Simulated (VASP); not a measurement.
VASP ran on this input.

**POSCAR**
```
TaC
1
    0.0000000000     2.2300000000     2.2300000000
    2.2300000000     0.0000000000     2.2300000000
    2.2300000000     2.2300000000     0.0000000000
Ta C
1 1
Direct
  0.0000000000   0.0000000000   0.0000000000
  0.5000000000   0.5000000000   0.5000000000
```

### KPOINTS
```
Automatic mesh
0
Gamma
11 11 11
0 0 0
```

### INCAR
```
SYSTEM = TaC
PREC = Accurate
ENCUT = 520
EDIFF = 1E-6
NELM = 100
ALGO = Normal
LREAL = .FALSE.
LASPH = .TRUE.
ISMEAR = 1
SIGMA = 0.1
GGA = PE
LMAXMIX = 6
LWAVE = .FALSE.
LCHARG = .FALSE.
ISIF = 2
ISPIN = 2
MAGMOM = 1.0 1.0 1.0
```

POTCAR, in this order: Ta_pv C (PBE.64 set). Program: vasp_std.

### Question
One choice in this input is risky. Which, and does it do harm here?

### Answer
The risk: MAGMOM holds more values than there are atoms. Here it does no harm: the run (PBE GGA, plane waves, VASP's PBE PAW potentials (set 64)) converges to the same energy and pressure as with the safe setting.
OSZICAR:
```
       N       E                     dE             d eps       ncg     rms          rms(c)
DAV:   1     0.798322500798E+02    0.79832E+02   -0.81294E+03  2688   0.122E+03
DAV:   2    -0.222475734618E+02   -0.10208E+03   -0.97896E+02  3160   0.309E+02
DAV:   3    -0.251513721425E+02   -0.29038E+01   -0.28517E+01  3372   0.473E+01
DAV:   4    -0.251799283517E+02   -0.28556E-01   -0.28540E-01  2992   0.477E+00
DAV:   5    -0.251802171812E+02   -0.28883E-03   -0.28881E-03  3356   0.429E-01    0.256E+01
DAV:   6    -0.222494362002E+02    0.29308E+01   -0.12850E+01  3064   0.291E+01    0.955E+00
DAV:   7    -0.222229017759E+02    0.26534E-01   -0.35399E-01  3048   0.510E+00    0.607E+00
DAV:   8    -0.221998892600E+02    0.23013E-01   -0.77890E-02  3264   0.253E+00    0.132E+00
DAV:   9    -0.221971122808E+02    0.27770E-02   -0.65951E-03  3028   0.837E-01    0.297E-01
DAV:  10    -0.221967601103E+02    0.35217E-03   -0.12099E-03  3104   0.262E-01    0.131E-01
DAV:  11    -0.221967517945E+02    0.83158E-05   -0.16309E-04  3164   0.144E-01    0.907E-02
DAV:  12    -0.221967516911E+02    0.10349E-06   -0.43217E-05  3104   0.556E-02    0.159E-02
DAV:  13    -0.221967508859E+02    0.80514E-06   -0.23214E-06  2820   0.163E-02
   1 F= -.22196751E+02 E0= -.22196716E+02  d E =-.105055E-03  mag=     0.0002
```

The compound is TaC in the rock salt structure. The cell was not relaxed at this level.
